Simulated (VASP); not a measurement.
# EuN (Fm-3m) in VASP: notebook

One crystal, EuN, is run at these levels: PBE+U; tasks: single point.

Program: VASP 6.6.1. These are calculated values, not measurements. Logs are shortened: lines on timing, memory, paths and dates and some standing lists are left out, and cuts for length are marked.

## Step 1: The crystal as given

It takes space group Fm-3m (No. 225, cubic). The conventional cell has a = 5.014 Å, b = 5.014 Å, c = 5.014 Å, α = 90.00°, β = 90.00°, γ = 90.00°. Around Eu (site symmetry m-3m) lie 6 N at 2.51 Å. N (site symmetry m-3m) has 6 Eu at 2.51 Å as nearest neighbours.

The cell comes from a database or a generator and needn't be the stable form of this composition.

## Step 2: Single point, PBE+U, collinear spin, typed start

The input, INCAR:

```
PREC     = Accurate       # precision mode
ENCUT    = 520            # plane-wave cutoff, eV
EDIFF    = 1E-6           # SCF threshold, eV
ISMEAR   = 0              # smearing method
SIGMA    = 0.05           # smearing width, eV
LREAL    = False          # projectors in reciprocal space
LASPH    = True           # aspherical terms in the spheres
NELM     = 150            # most SCF steps
ALGO     = Normal         # electronic algorithm
ISIF     = 2              # what is computed and relaxed
LWAVE    = False          # write WAVECAR
LCHARG   = False          # write CHGCAR
ISPIN    = 2              # spin polarisation
MAGMOM   = 6 0            # initial moments
LORBIT   = 11             # projections on sites
LMAXMIX  = 6              # l up to which the mixer works
LDAU     = True           # DFT+U
LDAUTYPE = 2            
LDAUL    = 3 -1           # shell
LDAUU    = 5 0            # U, eV
LDAUJ    = 0 0          
LDAUPRINT= 1            
GGA      = PE             # functional
NBANDS   = 22             # bands
```

The input, KPOINTS:

```
regular mesh
0
Gamma
  7 7 7
```

The input, POSCAR:

```
EuN
1.0
    0.0000000000      2.5069990500      2.5069990500
    2.5069990500      0.0000000000      2.5069990500
    2.5069990500      2.5069990500      0.0000000000
Eu N
1 1
Direct
    0.5000000000      0.5000000000      0.5000000000
    0.0000000000      0.0000000000      0.0000000000
```

Potentials or basis: VASP PAW PBE potentials, release 64 (Eu, N).

Launch:

```bash
$ cat potpaw_PBE.64/Eu/POTCAR potpaw_PBE.64/N/POTCAR > POTCAR
$ mpirun -np 1 vasp_std > vasp.out
```

OUTCAR:

```text
PREC = Accurate
   ENCUT = 520
   EDIFF = 1E-6
   ISMEAR = 0
   LREAL = False
   LASPH = True
   NELM = 150
   ISIF = 2
   ISPIN = 2
   LORBIT = 11
   GGA = PE

 ion  position               nearest neighbor table
   1  0.500  0.500  0.500-   2 2.51   2 2.51   2 2.51   2 2.51   2 2.51   2 2.51
   2  0.000  0.000  0.000-   1 2.51   1 2.51   1 2.51   1 2.51   1 2.51   1 2.51

  LATTYP: Found a face centered cubic cell.
 ALAT       =     5.0139981000

  Lattice vectors:

 A1 = (   0.0000000000,   2.5069990500,   2.5069990500)
 A2 = (   2.5069990500,   0.0000000000,   2.5069990500)
 A3 = (   2.5069990500,   2.5069990500,   0.0000000000)

Analysis of symmetry for initial positions (statically):
=====================================================================
 Subroutine PRICEL returns:
 Original cell was already a primitive cell.

 Routine SETGRP: Setting up the symmetry group for a
 face centered cubic supercell.

 Subroutine GETGRP returns: Found 48 space group operations
 (whereof 48 operations were pure point group operations)
 out of a pool of 48 trial point group operations.

The static configuration has the point symmetry O_h .

Analysis of symmetry for dynamics (positions and initial velocities):
=====================================================================
 Subroutine PRICEL returns:
 Original cell was already a primitive cell.

 Routine SETGRP: Setting up the symmetry group for a
 face centered cubic supercell.

 Subroutine GETGRP returns: Found 48 space group operations
 (whereof 48 operations were pure point group operations)
 out of a pool of 48 trial point group operations.

The dynamic configuration has the point symmetry O_h .

Analysis of structural, dynamic, and magnetic symmetry:
=====================================================================
 Subroutine PRICEL returns:
 Original cell was already a primitive cell.

 Routine SETGRP: Setting up the symmetry group for a
 face centered cubic supercell.

 Subroutine GETGRP returns: Found 48 space group operations
 (whereof 48 operations were pure point group operations)
[... 175 lines left out ...]
  o =  0.9717  v =  0.6124 -0.0000 -0.7906 -0.0000 -0.0015  0.0000 -0.0012  0.0000  0.0000  0.0000  0.0000  0.0000  0.0000  0.0000      0.0000  0.0000  0.0000  0.0000  0.0000  0.0000  0.0000  0.0000  0.0000  0.0000  0.0000  0.0000  0.0000  0.0000
  o =  0.9717  v =  0.0000 -0.0000  0.0000 -0.0000  0.0141  0.9998  0.0109  0.0000  0.0000  0.0000  0.0000  0.0000  0.0000  0.0000      0.0000  0.0000  0.0000  0.0000  0.0000  0.0000  0.0000  0.0000  0.0000  0.0000  0.0000  0.0000  0.0000  0.0000
  o =  0.9717  v =  0.0012  0.0000 -0.0015  0.0000  0.7904 -0.0178  0.6123  0.0000  0.0000  0.0000  0.0000  0.0000  0.0000  0.0000      0.0000  0.0000  0.0000  0.0000  0.0000  0.0000  0.0000  0.0000  0.0000  0.0000  0.0000  0.0000  0.0000  0.0000
  o =  0.9742  v = -0.0000 -1.0000  0.0000 -0.0000  0.0000 -0.0000  0.0000  0.0000  0.0000  0.0000  0.0000  0.0000  0.0000  0.0000      0.0000  0.0000  0.0000  0.0000  0.0000  0.0000  0.0000  0.0000  0.0000  0.0000  0.0000  0.0000  0.0000  0.0000

 number of electron      22.0000002 magnetization       5.9978052

 Free energy of the ion-electron system (eV)
  ---------------------------------------------------
  ext. energy  EPLUGINS =         0.00000000
  ---------------------------------------------------
  free energy    TOTEN  =       -20.21426211 eV

  energy without entropy =      -20.21181517  energy(sigma->0) =      -20.21303864

 E-fermi :   3.1290     XC(G=0): -11.4062

 val. band max:        3.0225026792   @ k =  -0.4286   0.2857   0.0000
 cond. band min:       3.1387206170   @ k =  -0.4286   0.4286   0.0000
 fundamental gap:      0.1162179378
 Fermi energy:         3.1289508372

 spin component 1

 k-point     1 :       0.0000    0.0000    0.0000
  band No.  band energies     occupation
      1     -36.4391      1.00000
      2     -14.6577      1.00000
      3     -14.6577      1.00000
      4     -14.6577      1.00000
      5      -8.9271      1.00000
      6       1.7935      1.00000
[... 489 lines left out ...]
     21      15.7908      0.00000
     22      17.2823      0.00000
 Fermi energy:         3.1289508372

 spin component 2

 k-point     1 :       0.0000    0.0000    0.0000
  band No.  band energies     occupation
      1     -33.5595      1.00000
      2     -12.5266      1.00000
      3     -12.5266      1.00000
      4     -12.5266      1.00000
      5      -9.5020      1.00000
      6       2.9511      1.00000
[... 489 lines left out ...]
     21      16.5685      0.00000
     22      18.5021      0.00000

------------------------ aborting loop because EDIFF is reached ----------------------------------------

  FORCE on cell =-STRESS in cart. coord.  units (eV):
  Direction    XX          YY          ZZ          XY          YZ          ZX
  --------------------------------------------------------------------------------------
  -------------------------------------------------------------------------------------
  Total        1.5952091      1.5952091      1.5952091     -0.0000000      0.0000000      0.0000000
  in kB       81.1027729     81.1027729     81.1027729     -0.0000000      0.0000000      0.0000000
  external PRESSURE =      81.1027729 kB  Pullay stress =       0.0000000 kB

 VOLUME and BASIS-vectors are now :
 -----------------------------------------------------------------------------
  energy-cutoff  :      520.00
  volume of cell :       31.51
      direct lattice vectors                 reciprocal lattice vectors
     0.000000000  2.506999050  2.506999050    -0.199441639  0.199441639  0.199441639
     2.506999050  0.000000000  2.506999050     0.199441639 -0.199441639  0.199441639
     2.506999050  2.506999050  0.000000000     0.199441639  0.199441639 -0.199441639

 POSITION                                       TOTAL-FORCE (eV/Angst)
 -----------------------------------------------------------------------------------
      2.50700      2.50700      2.50700         0.000000      0.000000      0.000000
      0.00000      0.00000      0.00000        -0.000000     -0.000000     -0.000000
 -----------------------------------------------------------------------------------
    total drift:                                0.000000      0.000000      0.000000

  FREE ENERGIE OF THE ION-ELECTRON SYSTEM (eV)
  ---------------------------------------------------
  free  energy   TOTEN  =       -20.2142621051 eV

  energy  without entropy=      -20.2118151654  energy(sigma->0) =      -20.21303864

 total charge

# of ion       s       p       d       f       tot
--------------------------------------------------
    1        2.052   5.790   0.508   6.452  14.802
    2        1.266   2.351   0.000   0.000   3.618
--------------------------------------------------
tot          3.319   8.141   0.508   6.452  18.419

 magnetization (x)

# of ion       s       p       d       f       tot
--------------------------------------------------
    1       -0.010  -0.120   0.065   6.383   6.317
    2       -0.019  -0.395   0.000   0.000  -0.414
--------------------------------------------------
tot         -0.030  -0.515   0.065   6.383   5.903
```

OSZICAR:

```text
N       E                     dE             d eps       ncg     rms          rms(c)
DAV:   1     0.121557279176E+03    0.12156E+03   -0.79104E+03  2452   0.439E+03
DAV:   2    -0.115459820649E+01   -0.12271E+03   -0.10585E+03  2384   0.385E+02
[... 14 lines left out ...]
DAV:  17    -0.202143212438E+02   -0.98859E-03   -0.57690E-03  3076   0.189E+00    0.409E-01
DAV:  18    -0.202143079291E+02    0.13315E-04   -0.88265E-04  3010   0.826E-01    0.297E-01
DAV:  19    -0.202142710031E+02    0.36926E-04   -0.14662E-04  3170   0.236E-01    0.220E-01
DAV:  20    -0.202142641525E+02    0.68507E-05   -0.13577E-04  2546   0.393E-01    0.112E-01
DAV:  21    -0.202142618325E+02    0.23199E-05   -0.33635E-05  2956   0.148E-01    0.493E-02
DAV:  22    -0.202142621051E+02   -0.27256E-06   -0.52924E-06  2430   0.659E-02
   1 F= -.20214262E+02 E0= -.20213039E+02  d E =-.244694E-02  mag=     5.9999
```

stdout:

```text
POSCAR found type information on POSCAR EuN
 POSCAR found :  2 types and       2 ions
 scaLAPACK will be used
 LDA part: xc-table for (Slater+PW92), standard interpolation
 POSCAR, INCAR and KPOINTS ok, starting setup
 FFT: planning ... GRIDC
 FFT: planning ... GRID_SOFT
 FFT: planning ... GRID
 WAVECAR not read
 entering main loop
```

Run time: 30 s. Hardware: 1 thread of Intel Xeon 6975P-C (Granite Rapids), shared host; peak memory 0.19 GiB.

What came out:

- Free energy: -20.2143 eV
- Pressure: 8.1 GPa
- Band gap on the k mesh: none (metal or under the smearing width)
- Net moment: 6.00 μB per cell
- Site moments: Eu +6.32; N -0.41 μB
- Valence electrons inside the program's atomic spheres: Eu 14.80; N 3.62

Eigenvalues of the final occupation matrices:
| site | spin | trace | eigenvalues |
| --- | --- | --- | --- |
| site 1 f | 1 | 6.43 | 0.85 0.85 0.85 0.97 0.97 0.97 0.97 |
| site 1 f | 2 | 0.04 | 0.00 0.00 0.00 0.00 0.01 0.01 0.01 |

Caveat: spin-orbit coupling is left out, which moves the levels of the heavy elements; a cell with one magnetic atom can't hold antiferromagnetic order, which such compounds often take.

[end of part 1 of 2]
